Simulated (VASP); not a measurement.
Input of a VASP 6.6.1 run:

Contents of INCAR:

```
  PREC = Accurate
  ENCUT = 520
  EDIFF = 1E-7
  ISMEAR = 0
  SIGMA = 0.05
  LREAL = F
  LASPH = T
  NELM = 100
  ALGO = Normal
  ISIF = 2
  LWAVE = F
  LCHARG = F
  NBANDS = 16
```

The input KPOINTS:

```
Automatic mesh
0
Gamma
  8 8 8
```

File POSCAR:

```
ThH3
1.0
   -1.8056696414      1.8056696414      3.3889423907
    1.8056696414     -1.8056696414      3.3889423907
    1.8056696414      1.8056696414     -3.3889423907
H Th
3 1
Direct
    0.7500000000      0.2500000000      0.5000000000
    0.2500000000      0.7500000000      0.5000000000
    0.5000000000      0.5000000000      0.0000000000
    0.0000000000      0.0000000000      0.0000000000
```

Potentials or basis: VASP PAW LDA potentials, release 64 (H, Th).

Launch:

```sh
$ cat potpaw_LDA.64/H/POTCAR potpaw_LDA.64/Th/POTCAR > POTCAR
$ mpirun -np 1 vasp_std > vasp.out
```

(1) What does it give for the band gap on the k mesh?

(2) Estimate the pressure.

## Answers

(1) none (metal or under the smearing width).

(2) -11.6 GPa.

Caveat: spin-orbit coupling is left out, which moves the levels of the heavy elements.

Time and hardware: the LDA single point behind this (4 atoms in its input) took 18 s (wall time) on one MPI rank of Intel Xeon 6975P-C (Granite Rapids). The host was shared, so the time is rough.
